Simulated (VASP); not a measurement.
Input:

```
CELL_PARAMETERS angstrom
      2.82192     0.00000     0.00000
      0.00000     2.82192     0.00000
      0.00000     0.00000     2.82192
ATOMIC_POSITIONS crystal
  Al 0.50000 0.50000 0.50000
  Co 0.00000 0.00000 0.00000
```

These are PBEsol GGA, VASP's PBE PAW potentials (set 64) (plane waves; VASP 6.6.1) values and carry that method's errors. Numerical set-up: 480 eV cut-off, 16×16×16 Γ-centred mesh, first-order Methfessel-Paxton smearing of 0.10 eV, potentials Al Co.

Each row applies one change to this cell, which was relaxed at other settings and keeps the small stress of the first row; at a fixed cut-off the stress holds a Pulay part, so it need not integrate to ΔE exactly. Stress is in GPa, positive when the cell is compressed.

```tsv
change	ΔE (meV/atom)	σxx	σyy	σzz	largest shear component, with its sign (GPa)	largest force (eV/Å)
none	0.0	0.21	0.21	0.21	0.00	0.000
uniaxial strain of +0.5 % along z	0.2	-0.43	-0.43	-1.39	0.00	0.000
uniaxial strain of -0.5 % along z	0.4	0.85	0.85	1.89	0.00	0.000
uniaxial strain of +1.0 % along z	1.0	-1.06	-1.06	-2.88	0.00	0.000
uniaxial strain of -1.0 % along z	1.3	1.51	1.51	3.64	0.00	0.000
uniaxial strain of +1.5 % along z	2.2	-1.71	-1.71	-4.25	0.00	0.000
uniaxial strain of -1.5 % along z	2.9	2.18	2.18	5.46	0.00	0.000
uniaxial strain of +2.0 % along z	4.0	-2.40	-2.40	-5.54	0.00	0.000
uniaxial strain of -2.0 % along z	(withheld)	(withheld)	(withheld)	(withheld)	(withheld)	(withheld)
uniaxial strain of +2.5 % along z	6.2	-3.06	-3.06	-6.69	0.00	0.000
uniaxial strain of -2.5 % along z	8.1	3.58	3.58	9.35	0.00	0.000
uniaxial strain of +3.0 % along z	(withheld)	(withheld)	(withheld)	(withheld)	(withheld)	(withheld)
uniaxial strain of -3.0 % along z	11.7	4.30	4.30	11.41	0.00	0.000
```

**Question.** Complete the blanks.

**Answer.** 
- uniaxial strain of -2.0 % along z, ΔE (meV/atom): 5.2
- uniaxial strain of -2.0 % along z, σxx: 2.87
- uniaxial strain of -2.0 % along z, σyy: 2.87
- uniaxial strain of -2.0 % along z, σzz: 7.37
- uniaxial strain of -2.0 % along z, largest shear component, with its sign (GPa): 0.00
- uniaxial strain of -2.0 % along z, largest force (eV/Å): 0.000
- uniaxial strain of +3.0 % along z, ΔE (meV/atom): 8.7
- uniaxial strain of +3.0 % along z, σxx: -3.72
- uniaxial strain of +3.0 % along z, σyy: -3.72
- uniaxial strain of +3.0 % along z, σzz: -7.76
- uniaxial strain of +3.0 % along z, largest shear component, with its sign (GPa): 0.00
- uniaxial strain of +3.0 % along z, largest force (eV/Å): 0.000

Failed runs are left out, and for metals the shear rows, which the mesh's noise covers.

The compound is CoAl in the CsCl type structure. The run is not spin-polarised, so no magnetic state was tried.
